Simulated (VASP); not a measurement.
Computed with rev-vdW-DF2, VASP's PBE PAW potentials (set 64) (plane waves; VASP 6.6.1).

VASP ran on this input.

File KPOINTS:
```
kpoints
0
gamma
10 10 10
0 0 0
```

**POSCAR**
```
Yb
1
    0.0000000000     2.7400000000     2.7400000000
    2.7400000000     0.0000000000     2.7400000000
    2.7400000000     2.7400000000     0.0000000000
Yb
1
Direct
  0.0000000000   0.0000000000   0.0000000000
```

INCAR:
```
# general
SYSTEM  =Yb
PREC    =Accurate
ENCUT   =520   # plane-wave cut-off (eV)
LREAL   =.FALSE.   # projection in real space or not
LASPH   =.TRUE.

# electronic loop
EDIFF   =1E-6
NELM    =100   # most electronic steps
ALGO    =Normal   # blocked Davidson
LMAXMIX =6   # l cut-off of mixed one-centre charges

# smearing
ISMEAR  =1   # Methfessel-Paxton
SIGMA   =0.1   # width (eV)

# functional
GGA     =MK
LUSE_VDW=.TRUE.
AGGAC   =0.0
PARAM1  =0.1234568
PARAM2  =0.7114
ZAB_VDW =-1.8867

# ions
IBRION  =2   # conjugate gradients
NSW     =60
ISIF    =3   # ions, shape and volume
EDIFFG  =-0.01   # ionic stop

# output
LWAVE   =.FALSE.
LCHARG  =.FALSE.
```

POTCAR, in this order: Yb_2 (PBE.64 set). Program: vasp_std.

Output

### OUTCAR
```
 ion  position               nearest neighbor table
   1  0.000  0.000  0.000-
  LATTYP: Found a face centered cubic cell.
 ALAT       =     5.4800000000
 Subroutine PRICEL returns:
 Original cell was already a primitive cell.
 Subroutine GETGRP returns: Found 48 space group operations
The static configuration has the point symmetry O_h .
The dynamic configuration has the point symmetry O_h .
 Subroutine INISYM returns: Found 48 space group operations
 Subroutine IBZKPT returns following result:
 Found     47 irreducible k-points:

 Following reciprocal coordinates:
            Coordinates               Weight
  0.000000  0.000000  0.000000      1.000000
  0.100000  0.000000  0.000000      8.000000
  0.200000  0.000000  0.000000      8.000000
  0.300000  0.000000  0.000000      8.000000
  0.400000  0.000000  0.000000      8.000000
  0.500000  0.000000  0.000000      4.000000
  0.100000  0.100000  0.000000      6.000000
  0.200000  0.100000  0.000000     24.000000
  0.300000  0.100000  0.000000     24.000000
  0.400000  0.100000  0.000000     24.000000
  0.500000  0.100000  0.000000     24.000000
 -0.400000  0.100000  0.000000     24.000000
 -0.300000  0.100000  0.000000     24.000000
 -0.200000  0.100000  0.000000     24.000000
 -0.100000  0.100000  0.000000     12.000000
  0.200000  0.200000  0.000000      6.000000
  0.300000  0.200000  0.000000     24.000000
  0.400000  0.200000  0.000000     24.000000
  0.500000  0.200000  0.000000     24.000000
 -0.400000  0.200000  0.000000     24.000000
 -0.300000  0.200000  0.000000     24.000000
 -0.200000  0.200000  0.000000     12.000000
  0.300000  0.300000  0.000000      6.000000
  0.400000  0.300000  0.000000     24.000000
  0.500000  0.300000  0.000000     24.000000
...
```

### OSZICAR
```
       N       E                     dE             d eps       ncg     rms          rms(c)
DAV:   1     0.505950625827E+01    0.50595E+01   -0.44177E+03   792   0.856E+02
DAV:   2     0.762160932821E+00   -0.42973E+01   -0.42950E+01   904   0.508E+01
DAV:   3     0.727213257639E+00   -0.34948E-01   -0.34862E-01  1072   0.529E+00
DAV:   4     0.727112060125E+00   -0.10120E-03   -0.10120E-03  1008   0.226E-01
DAV:   5     0.727111801246E+00   -0.25888E-06   -0.25872E-06  1072   0.861E-03    0.738E+00
DAV:   6     0.717861304960E+00   -0.92505E-02   -0.12361E-03   936   0.285E-01    0.443E+00
DAV:   7     0.712409031893E+00   -0.54523E-02   -0.30143E-03   960   0.468E-01    0.533E-02
DAV:   8     0.712335180478E+00   -0.73851E-04   -0.89254E-05   848   0.805E-02    0.126E-02
DAV:   9     0.712325480206E+00   -0.97003E-05   -0.11742E-05   920   0.281E-02    0.365E-03
DAV:  10     0.712326079848E+00    0.59964E-06   -0.28760E-06   800   0.137E-02
   1 F= 0.71232608E+00 E0= 0.71245328E+00  d E =0.712326E+00
       N       E                     dE             d eps       ncg     rms          rms(c)
DAV:   1     0.627182456447E+00   -0.85143E-01   -0.12904E+00   752   0.949E+00    0.117E+00
DAV:   2     0.676511101938E+00    0.49329E-01   -0.40913E-02   768   0.183E+00    0.675E-01
DAV:   3     0.699184069862E+00    0.22673E-01   -0.56480E-02   872   0.195E+00    0.283E-01
DAV:   4     0.699295490771E+00    0.11142E-03   -0.10952E-03   760   0.300E-01    0.722E-02
DAV:   5     0.699335221111E+00    0.39730E-04   -0.11765E-04   936   0.833E-02    0.159E-02
DAV:   6     0.699334333516E+00   -0.88759E-06   -0.21998E-06   848   0.141E-02
   2 F= 0.69933433E+00 E0= 0.69941540E+00  d E =-.129917E-01
       N       E                     dE             d eps       ncg     rms          rms(c)
DAV:   1     0.657740468189E+00   -0.41595E-01   -0.67831E-01   752   0.692E+00    0.844E-01
DAV:   2     0.683610426693E+00    0.25870E-01   -0.21427E-02   768   0.134E+00    0.491E-01
DAV:   3     0.695464786060E+00    0.11854E-01   -0.29786E-02   856   0.142E+00    0.210E-01
DAV:   4     0.695508906704E+00    0.44121E-04   -0.68561E-04   760   0.232E-01    0.378E-02
DAV:   5     0.695542149365E+00    0.33243E-04   -0.92428E-05   928   0.775E-02    0.110E-02
DAV:   6     0.695541732625E+00   -0.41674E-06   -0.16198E-06   792   0.125E-02
   3 F= 0.69554173E+00 E0= 0.69572035E+00  d E =-.167843E-01
       N       E                     dE             d eps       ncg     rms          rms(c)
DAV:   1     0.693077661641E+00   -0.24645E-02   -0.41739E-02   752   0.173E+00    0.208E-01
DAV:   2     0.694652513364E+00    0.15749E-02   -0.13086E-03   784   0.333E-01    0.121E-01
DAV:   3     0.695376158649E+00    0.72365E-03   -0.18309E-03   864   0.352E-01    0.523E-02
DAV:   4     0.695377894027E+00    0.17354E-05   -0.38198E-05   760   0.558E-02    0.122E-02
DAV:   5     0.695379251533E+00    0.13575E-05   -0.46310E-06   880   0.169E-02    0.274E-03
DAV:   6     0.695379238750E+00   -0.12783E-07   -0.78048E-08   400   0.282E-03
   4 F= 0.69537924E+00 E0= 0.69559103E+00  d E =-.169468E-01
```

OUTCAR:
```
------------------------ aborting loop because EDIFF is reached ----------------------------------------
  FORCE on cell =-STRESS in cart. coord.  units (eV):
  Direction    XX          YY          ZZ          XY          YZ          ZX
  --------------------------------------------------------------------------------------
  Total       -0.0000599     -0.0000599     -0.0000599      0.0000000      0.0000000     -0.0000000
  in kB       -0.0025662     -0.0025662     -0.0025662      0.0000000      0.0000000     -0.0000000
  external PRESSURE =      -0.0025662 kB  Pullay stress =       0.0000000 kB
  volume of cell :       37.42
      direct lattice vectors                 reciprocal lattice vectors
     0.000000000  2.654742271  2.654742271    -0.188342200  0.188342200  0.188342200
     2.654742271  0.000000000  2.654742271     0.188342200 -0.188342200  0.188342200
     2.654742271  2.654742271 -0.000000000     0.188342200  0.188342200 -0.188342200
 POSITION                                       TOTAL-FORCE (eV/Angst)
 -----------------------------------------------------------------------------------
      2.65474      5.30948      2.65474         0.000000      0.000000     -0.000000
 -----------------------------------------------------------------------------------
    total drift:                               -0.000000     -0.000000      0.000000
  FREE ENERGIE OF THE ION-ELECTRON SYSTEM (eV)
  ---------------------------------------------------
  free  energy   TOTEN  =         0.6953792387 eV

  energy  without entropy=        0.6960146093  energy(sigma->0) =        0.69559103

 reached required accuracy - stopping structural energy minimisation
```
(Selected blocks of OUTCAR.)

CONTCAR:
```
Yb
   1.00000000000000
     0.0000000000000000    2.6547422712764726    2.6547422712764726
     2.6547422712764726    0.0000000000000000    2.6547422712764726
     2.6547422712764726    2.6547422712764726   -0.0000000000000000
  Yb
     1
Direct
     1.0000000000000000    0.0000000000000000    1.0000000000000000
```

The 4f electrons are frozen in the core of the lanthanide potential, so 4f levels are missing from the bands. The potential is for divalent Yb, whose 4f shell is full and carries no moment. Energy and stress use the plane-wave basis of the starting cell.

The crystal is elemental Yb in the fcc structure. This run relaxes it. Symmetry was kept, so distortions that lower it aren't found.
